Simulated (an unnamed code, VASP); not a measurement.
# Cross-check of SnTeS between VASP and the unnamed code, part 2 of 2

One calculation is typed for both programs; each brings its own data sets. How far apart do they land? The cell is taken from a series of runs on this material, whose earlier steps may have relaxed, scaled, displaced or heated it; both programs get it as it stands.

VASP 6.6.1 and the unnamed code.

So far: Starting point; VASP: zone-centre phonons, PBE, pair 1.

### Step 3. The unnamed code: zone-centre phonons, PBE, pair 1

Level of this step: the unnamed code beside VASP: Kohn-Sham DFT, plane waves, PBE (unnamed code).

The unnamed code runs on its PAW soft_1 files.

The same cell, functional, mesh and smearing now go to the unnamed code, which takes its cutoff from its data sets.

The input, input.yaml:

```yaml
crystal:
  lattice:
    - [3.8950912418, 0.0, 0.0]
    - [-1.9475456209, 3.5419103639, 0.0]
    - [0.0, 0.0, 30.0]
  atoms:
    - { symbol: Sn, position: [-0.0053385729, -0.0106771457, 0.3370968369] }
    - { symbol: S, position: [0.3349880772, 0.6699761545, 0.3837223208] }
    - { symbol: Te, position: [0.6703504956, 0.3407009913, 0.275847509] }
  periodic: [true, true, false]
kpoints:
  mp_grid: { grid: [12, 12, 1] }
hamiltonian:
  xc: pbe
  pseudopotentials: { kind: paw, paw: { folder: soft_1 } }
scf:
  occupations: { method: methfessel_paxton, width: 0.2 }
output:
  eigenvalues: true
phonons:
  method: dfpt
```

Launch:

```
$ dft run input.yaml --threads 8 --pin off --max-ram 16384MiB --backend cpu --events-out ev --progress --plain --runs-dir out
```

Numbers of over 12 decimals in the logs are rounded to 6 here.

The log of the run:

```text
zone centre: on kpoints.mp_grid the ground state, and the responses unless they are solved on pairs of k-points, stand on 43 of the mesh's 144 k-points, reduced under 2 symmetry operations, with k and −k counted as one. Each operation leaves every solved displacement unchanged or reverses it
Engine: dft, aarch64-unknown-linux-gnu
Pseudopotentials: kind: paw
Pseudopotential: Sn, paw, valence charge 14, recommended cutoff 420 eV (normal), soft_1/Sn.paw
Pseudopotential: S, paw, valence charge 6, recommended cutoff 420 eV (normal), soft_1/S.paw
Pseudopotential: Te, paw, valence charge 16, recommended cutoff 420 eV (normal), soft_1/Te.paw
Functional definition: PBE
  parameter kappa = 0.804
  parameter beta = 0.066725
  exchange = pbe_x(kappa = kappa, mu = beta*pi^2/3)
  correlation = pbe_c(beta = beta)
Crystal: 3 atoms, lattice volume = 413.882 Å³
Basis set: ecut = 420 eV, 8125 PW (Γ), exchange–correlation on 60×60×432 points (8 copies of the dense FFT grid, shifted against one another)
Bands: 22, of which v1, the nominal top of the filled ones, is band 18 counted from 1 (17 counted from 0)
Symmetry: 2 space group operations
k-points: 43 of 144 (time reversal used)
Non-local potential: Sn, projectors of the file, l = 0: 2, l = 1: 2, l = 2: 2, l = 3: 1
Non-local potential: S, projectors of the file, l = 0: 2, l = 1: 2, l = 2: 1
Non-local potential: Te, projectors of the file, l = 0: 2, l = 1: 2, l = 2: 2, l = 3: 1
PAW form: soft (Blöchl's): semilocal exchange-correlation on the pseudo side does not see the compensation charge
PAW one-centre angular grid: Sn, 590 points (default); XC on 64 Gauss nodes
PAW one-centre angular grid: S, 110 points (default); XC on 64 Gauss nodes
PAW one-centre angular grid: Te, 590 points (default); XC on 64 Gauss nodes
Initial density: superposition of atomic densities (neutral atoms: chi_scale 0, normalization atom)
Initial wavefunctions: pseudopotential atomic-orbital guess
Functional: x = pbe(κ = 0.804, μ = 0.219515), c = pbe(β = 0.066725)
SCF iter   1: F=—  HF=-13907.178580 eV  |F-HF|=—  |Δ(HF+E_count)|=         —  Δρ=1.38e-2  dr2=1.79e0  ethr=3.10e-3  ⟨swp⟩=13.9  Hψ=7687  notcnv=0
preconditioner: auto → LDOS  [metal: Δε(μ)=0.070 eV  Ē_g=8.704 eV  σ=0.200 eV  W_gap=0.29  n_scr=22 (ndim 8)  ℏωp=7.3 eV  f_vac=0.756  D(μ)=1.09/eV (n_scr^D=6)  β→1.0]
SCF iter   2: F=—  HF=-13907.000296 eV  |F-HF|=—  |Δ(HF+E_count)|=   1.78e-1  S|Δr|=    0.00e0  Δρ=9.99e-3  dr2=1.44e0  ethr=3.10e-3  ⟨swp⟩=4.6  Hψ=2524  notcnv=0
SCF iter   3: F=—  HF=-13906.814619 eV  |F-HF|=—  |Δ(HF+E_count)|=   1.86e-1  S|Δr|=    0.00e0  Δρ=1.76e-3  dr2=1.04e-1  ethr=3.10e-3  ⟨swp⟩=3.2  Hψ=1546  notcnv=0
SCF iter   4: F=—  HF=-13906.809528 eV  |F-HF|=—  |Δ(HF+E_count)|=   5.09e-3  S|Δr|=    0.00e0  Δρ=7.81e-4  dr2=3.75e-3  ethr=2.90e-4  ⟨swp⟩=2.2  Hψ=1666  notcnv=0
SCF iter   5: F=—  HF=-13906.808457 eV  |F-HF|=—  |Δ(HF+E_count)|=   1.07e-3  S|Δr|=    0.00e0  Δρ=1.47e-4  dr2=9.46e-5  ethr=1.04e-5  ⟨swp⟩=3.1  Hψ=1791  notcnv=0
SCF iter   6: F=—  HF=-13906.808536 eV  |F-HF|=—  |Δ(HF+E_count)|=   7.84e-5  S|Δr|=    0.00e0  Δρ=4.04e-5  dr2=7.08e-6  ethr=2.63e-7  ⟨swp⟩=3.5  Hψ=2160  notcnv=0
SCF iter   7: F=—  HF=-13906.808547 eV  |F-HF|=—  |Δ(HF+E_count)|=   1.17e-5  S|Δr|=    0.00e0  Δρ=1.37e-5  dr2=1.57e-6  ethr=1.97e-8  ⟨swp⟩=3.4  Hψ=2034  notcnv=0
SCF iter   8: F=—  HF=-13906.808595 eV  |F-HF|=—  |Δ(HF+E_count)|=   4.73e-5  S|Δr|=    0.00e0  Δρ=3.45e-6  dr2=5.22e-8  ethr=4.36e-9  ⟨swp⟩=3.5  Hψ=1961  notcnv=0
SCF iter   9: F=—  HF=-13906.808595 eV  |F-HF|=—  |Δ(HF+E_count)|=   1.01e-7  S|Δr|=    0.00e0  Δρ=1.04e-6  dr2=5.09e-9  ethr=1.45e-10  ⟨swp⟩=3.7  Hψ=2210  notcnv=0
SCF iter  10: F=—  HF=-13906.808595 eV  |F-HF|=—  |Δ(HF+E_count)|=   2.81e-8  S|Δr|=    0.00e0  Δρ=3.10e-7  dr2=5.58e-10  ethr=1.41e-11  ⟨swp⟩=3.0  Hψ=1801  notcnv=0
SCF iter  11: F=—  HF=-13906.808595 eV  |F-HF|=—  |Δ(HF+E_count)|=   3.16e-9  S|Δr|=    0.00e0  Δρ=7.19e-8  dr2=1.76e-11  ethr=1.55e-12  ⟨swp⟩=3.3  Hψ=1921  notcnv=0
SCF iter  12: F=-13906.808595 eV  HF=-13906.808595 eV  |F-HF|=1.09e-10  |Δ(HF+E_count)|=   1.08e-9  S|Δr|=    0.00e0  Δρ=2.19e-8  dr2=2.13e-12  ethr=1.00e-12  ⟨swp⟩=14.0  Hψ=7265  notcnv=0
SCF 1 converged in 12 iterations: F = -13906.808595 eV  dr2 = 2.13e-12
  greatest PAW one-centre occupation: 0.998 electrons in one spin orbital (limit 2), on the Te atom at site 2 (counted from 0), in its partial waves of l = 2
DFPT response loops at Γ: preconditioner auto → none (partly filled bands, converged f_vac=0.761); β = 0.50; Broyden in place of MSR1
SCF converged after 12 iterations
Stability not checked: this state was not tested for a lower state beside it, because cold or Methfessel-Paxton smearing, or corrected tetrahedra, fill the levels in a way that the test cannot read (fill_not_monotonic; see scf.lower_state_search)
Free energy (F): -13906.808595 eV
Harris-Foulkes:  -13906.808595 eV  (|F-HF|=1.09e-10)
Internal energy: -13906.808471 eV  (E = F + TS)
E sigma→0 (E₀):  -13906.808564 eV
Entropy (-TS):   -0.000123 eV (-0.041 meV/atom)
Fermi energy:    -5.424948 eV
--- Per-component energies (eV) ---
  E_band       = -856.917641
  E_kinetic    = 442.607790
  E_local      = -53691.480992  (includes V_loc(G=0)·N_el)
  E_nonlocal   = 245.171367
  E_hartree    = 26569.850135
  E_xc         = -334.665546
  E_vxc        = -261.513911  (∫ρ·V_xc dr)
  E_paw        = -9650.704649  (= ΣΔE_a)
  E_vpaw       = -731.402598  (= ΣTr[D̂ρ^β])
  E_aug_tail   = 0.000388  (compensation charges beyond the density's cutoff)
  E_ewald      = 22512.413035
  E_smearing   = -0.000123  (= −TS)
  E_closure    = -0.000000  (closes the sum)
  Σ components = -13906.808595   (vs F -13906.808595, Δ=0.00e0)
--- Band table (eV; the first three rows and the last of 43) ---
  k-point 0: bands = [... 14 lower, -7.2060, -6.8936, -5.6216, -5.1434, -5.0124, -2.7804, -1.9487, -1.6438]
  k-point 1: bands = [... 14 lower, -7.2840, -6.9075, -6.0779, -5.2021, -4.7127, -2.3497, -2.0383, -1.5066]
  k-point 2: bands = [... 14 lower, -7.4832, -7.0830, -6.6966, -5.3485, -4.3576, -2.3805, -1.3482, -1.1737]
  k-point 42: bands = [... 14 lower, -9.1205, -8.1341, -7.0628, -6.4186, -4.6157, -1.6033, -0.8785, -0.6265]
--- Phonons (Γ-DFPT): 9 representative perturbations + reference, on 43 of 144 k-points (Σ response iterations 39) ---
  k mesh reduced under 2 symmetry operations, with k and −k counted as one. Each operation leaves every solved displacement unchanged or reverses it
  ASR residual: 4.079e-5 → 0.000e0 eV/Å²; symmetrization residual: 1.049e-5 eV/Å²
  ASR residual per site (eV/Å²): 1.98e-5 2.43e-5 4.08e-5
  Γ frequencies (cm⁻¹): 0.00 0.00 0.00 76.75 96.79 126.01 140.63 159.57 271.88
  non-analytic LO–TO correction: not included (Born effective charges unavailable; polar crystals: no LO–TO splitting at Γ)
```

The job ended after 2.1 min (8 threads of Arm Neoverse N1, shared host; peak memory 2 GiB).

In the SCF lines HF is the Harris–Foulkes energy and dr2 the Hartree energy of the density residual, in eV; the loop may stop once dr2 is under the threshold and the program's other checks hold. Hψ counts applications of the Hamiltonian.

### Step 4. Differences

Known differences besides the potentials themselves: the unnamed code cuts the interaction across the vacuum, VASP repeats the sheet without a dipole correction; the data sets hold 36 valence electrons in the unnamed code (on its PAW soft_1 files) and 26 in VASP; the cutoff is 420 eV in the unnamed code and 500 eV in VASP. Total energies have different zeros and are not compared.

Compared:

```
             quantity  unnamed  VASP  difference
optical mode 1 (cm⁻¹)    76.8   76.8     -0.08 %
optical mode 2 (cm⁻¹)    96.8   97.0     -0.23 %
optical mode 3 (cm⁻¹)   126.0  124.8     +0.98 %
optical mode 4 (cm⁻¹)   140.6  140.9     -0.20 %
optical mode 5 (cm⁻¹)   159.6  157.7     +1.16 %
optical mode 6 (cm⁻¹)   271.9  272.1     -0.08 %
```

Modes are paired by rising frequency, not by their patterns, so a pair may set unlike modes beside each other; they are those without the splitting of longitudinal modes. Where the cell holds vacuum, a pressure given here is an average over it and none of the material.

### Step 5. VASP: zone-centre phonons, PBE, pair 2

Second derivatives magnify differences that forces hide, and they need a tight electronic threshold.

The input, INCAR:

```
SYSTEM = SnTeS
PREC = Accurate
ENCUT = 500
EDIFF = 1E-08
NELM = 120
ISMEAR = 1
SIGMA = 0.2
LREAL = .FALSE.
ALGO = Normal
GGA = PE
NBANDS = 19
LORBIT = 11
LWAVE = .FALSE.
LCHARG = .FALSE.
ISIF = 2
IBRION = 8
LASPH = .TRUE.
GGA_COMPAT = .FALSE.
NELMDL = -8
KPAR = 2
```

The input, POSCAR:

```
SnTeS
1.0
    4.0119439791      0.0000000000      0.0000000000
   -2.0059719895      3.4744454044      0.0000000000
    0.0000000000      0.0000000000     30.0000000000
Sn S Te
1 1 1
Direct
    0.0000000000      0.0000000000      0.3369238124
    0.3333333333      0.6666666667      0.3833873100
    0.6666666667      0.3333333333      0.2763555442
```

The input, KPOINTS:

```
Automatic mesh
0
Gamma
12 12 1
0 0 0
```

Potentials, in the order of the species: Sn_d, S and Te (PBE family, release 64).

Launch:

```
$ mpirun -np 2 vasp_std
```

The log of the run:

```text
[... set-up lines as in an earlier step ...]
 entering main loop
       N       E                     dE             d eps       ncg     rms          rms(c)
DAV:   1     0.167740805736E+03    0.16774E+03   -0.99719E+03   874   0.964E+02
DAV:   2     0.922766712565E+01   -0.15851E+03   -0.15467E+03   930   0.211E+02
DAV:   3    -0.112074122720E+02   -0.20435E+02   -0.20355E+02   960   0.840E+01
DAV:   4    -0.118514575798E+02   -0.64405E+00   -0.64300E+00  1021   0.180E+01
[...]
DAV:  30    -0.114929291830E+02   -0.37218E-07    0.22406E-10   725   0.469E-05    0.323E-05
DAV:  31    -0.114929292031E+02   -0.20078E-07    0.37637E-10   732   0.328E-05    0.196E-05
DAV:  32    -0.114929292125E+02   -0.94383E-08    0.42972E-10   677   0.210E-05
   1 F= -.11492929E+02 E0= -.11492680E+02  d E =-.748990E-03
 Linear response reoptimize wavefunctions to high precision
DAV:   1    -0.114929292162E+02   -0.36225E-08    0.44860E-10   718   0.143E-05
DAV:   2    -0.114929292162E+02   -0.49113E-10    0.44875E-10   496   0.583E-06
 Linear response DOF=           6
 Linear response progress:
[...]
RMM:  11    -0.439464945817E-01   -0.19350E-07   -0.98015E-09  6214   0.166E-05    0.369E-06
RMM:  12    -0.439465231702E-01   -0.28589E-07   -0.73946E-09  5576   0.751E-06    0.109E-06
RMM:  13    -0.439465229263E-01    0.24390E-09   -0.36897E-09  5398   0.288E-06    0.458E-07
 first order change of Fermi-energy  -0.37919E-04
 force on displaced ion       3 direction 1 :  -1.865  -0.000   0.000
 Linear response progress:
  Degree of freedom:   6/  6
       N       E                     dE             d eps       ncg     rms          rms(c)
RMM:   1    -0.754468560628E-01   -0.75447E-01    0.40182E-02  1617   0.992E-01
RMM:   2    -0.750160519787E-01    0.43080E-03   -0.18772E-03  1367   0.216E-01    0.922E-02
RMM:   3    -0.748826248445E-01    0.13343E-03   -0.19440E-04  1354   0.754E-02    0.610E-02
RMM:   4    -0.749651206533E-01   -0.82496E-04   -0.52140E-05  1309   0.366E-02    0.330E-02
[...]
RMM:  16    -0.749559688693E-01   -0.16431E-07    0.15739E-08  1589   0.261E-05    0.643E-06
RMM:  17    -0.749559829045E-01   -0.14035E-07   -0.14553E-09  1425   0.398E-05    0.361E-06
RMM:  18    -0.749559861492E-01   -0.32447E-08    0.37788E-08  1424   0.887E-06    0.300E-06
 first order change of Fermi-energy  -0.96579E+00
 force on displaced ion       3 direction 3 :   0.000  -0.000  -4.819
 Linear response finished
```

From OUTCAR (step 5):

```text
  Total       -1.3391331     -1.3391331      0.0026788     -0.0000000      0.0000000     -0.0000000
  in kB       -5.1306541     -5.1306541      0.0102632     -0.0000000      0.0000000     -0.0000000
  external PRESSURE =      -3.4170150 kB  Pullay stress =       0.0000000 kB

 POSITION                                       TOTAL-FORCE (eV/Angst)
 -----------------------------------------------------------------------------------
      0.00000      0.00000     10.10771        -0.000000      0.000000     -0.003434
     -0.00000      2.31630     11.50162         0.000000     -0.000000      0.008845
      2.00597      1.15815      8.29067        -0.000000      0.000000     -0.005410
 -----------------------------------------------------------------------------------
    total drift:                               -0.000000     -0.000000     -0.000246

[... 2 further parts left out ...]
```

### Step 6. The unnamed code: zone-centre phonons, PBE, pair 2

The same cell, functional, mesh and smearing now go to the unnamed code, which takes its cutoff from its data sets.

The cell is taken from a series of runs on this material, whose earlier steps may have relaxed, scaled, displaced or heated it; both programs get it as it stands.

input.yaml, the sections that differ from step 3:

```yaml
crystal:
  lattice:
    - [4.0119439791, 0.0, 0.0]
    - [-2.0059719895, 3.4744454044, 0.0]
    - [0.0, 0.0, 30.0]
  atoms:
    - { symbol: Sn, position: [0.0, 0.0, 0.3369238124] }
    - { symbol: S, position: [0.3333333333, 0.6666666667, 0.38338731] }
    - { symbol: Te, position: [0.6666666667, 0.3333333333, 0.2763555442] }
  periodic: [true, true, false]
# kpoints, hamiltonian, scf, output, phonons: as in step 3
```

Launch:

```
$ dft run input.yaml --threads 8 --pin off --max-ram 16384MiB --backend cpu --events-out ev --progress --plain --runs-dir out
```

The log of the run:

```text
[...]
Crystal: 3 atoms, lattice volume = 418.178 Å³
Basis set: ecut = 420 eV, 8237 PW (Γ), exchange–correlation on 54×54×432 points (8 copies of the dense FFT grid, shifted against one another)
Bands: 22, of which v1, the nominal top of the filled ones, is band 18 counted from 1 (17 counted from 0)
Symmetry: 6 space group operations
k-points: 43 of 144 (irreducible under 2 space group operations, time reversal used)
[...]
k-point 2: bands = [... 14 lower, -7.5802, -6.9495, -6.7292, -5.6318, -4.4241, -2.5116, -1.4134, -1.2661]
  k-point 42: bands = [... 14 lower, -9.0640, -8.2274, -7.0363, -6.3810, -4.4915, -1.5163, -0.8644, -0.4908]
[...]
ASR residual: 2.183e-5 → 0.000e0 eV/Å²; symmetrization residual: 9.160e-6 eV/Å²
  ASR residual per site (eV/Å²): 2.18e-5 7.80e-6 1.84e-5
  Γ frequencies (cm⁻¹): 0.00 0.00 0.00 85.42 85.42 135.39 135.39 137.41 267.42
[...]
[key lines of the parts left out:]
SCF converged after 12 iterations
Free energy (F): -13906.801782 eV
Fermi energy:    -5.475821 eV
```

Wall time 87 s (8 threads of Arm Neoverse N1, shared host); peak memory 1.9 GiB.

### Step 7. Side by side

What differs besides the data sets and the points named for the pairs above, as far as they apply: the data sets hold 36 valence electrons in the unnamed code (on its PAW soft_1 files) and 26 in VASP. Total energies have different zeros and are not compared.

Both answers:

| quantity | unnamed code | VASP | difference |
| --- | --- | --- | --- |
| optical mode 1 to 2 (cm⁻¹) | 85.4 | 84.9 | +0.59 % |
| optical mode 3 to 4 (cm⁻¹) | 135.4 | 133.2 | +1.61 % |
| optical mode 5 (cm⁻¹) | 137.4 | 137.7 | -0.20 % |
| optical mode 6 (cm⁻¹) | 267.4 | 267.7 | -0.11 % |

Modes are paired by rising frequency, not by their patterns, so a pair may set unlike modes beside each other; they are those without the splitting of longitudinal modes. Where the cell holds vacuum, a pressure given here is an average over it and none of the material.

### Step 8. What came out

```yaml
r_m_s_difference_of_the_optical_zone_centre_modes_each_program_s_sorted_by_frequency_zone_centre_phonons_pbe_pair_1: 0.92 cm⁻¹
difference_in_optical_mode_5_zone_centre_phonons_pbe_pair_1: +1.2 %
r_m_s_difference_of_the_optical_zone_centre_modes_each_program_s_sorted_by_frequency_zone_centre_phonons_pbe_pair_2: 1.3 cm⁻¹
difference_in_optical_mode_3_to_4_zone_centre_phonons_pbe_pair_2: +1.6 %
```

**Reading.** The r.m.s. difference of the optical zone-centre modes, each program's sorted by frequency is 0.92 cm⁻¹ (zone-centre phonons, PBE, pair 1). The data sets hold unlike numbers of valence electrons (36 in the unnamed code and 26 in VASP), so part of the differences may come from the potentials. Among the rows given in per cent, the largest difference of the zone-centre phonons, PBE, pair 1 pair is in optical mode 5, +1.2 %. Among the rows given in per cent, the largest difference of the zone-centre phonons, PBE, pair 2 pair is in optical mode 3 to 4, +1.6 %. Such differences can come from data sets, numerical settings and the points named under the comparisons, not from the functional's error against experiment.

[Lines on the potential files, build, host, timing and source positions are cut from VASP's logs without a mark.]

[Logs are printed without paths, hosts, clocks, repeated set-up lines and the standing remarks that a program may print on its own settings, such as how far it seeks lower states.]

[Hosts, paths, dates, database ids (printed as entryN), source tags and the programs' standing remarks are cut or masked in the printed files.]

[VASP runs that did not converge can be left out without a line of their own.]
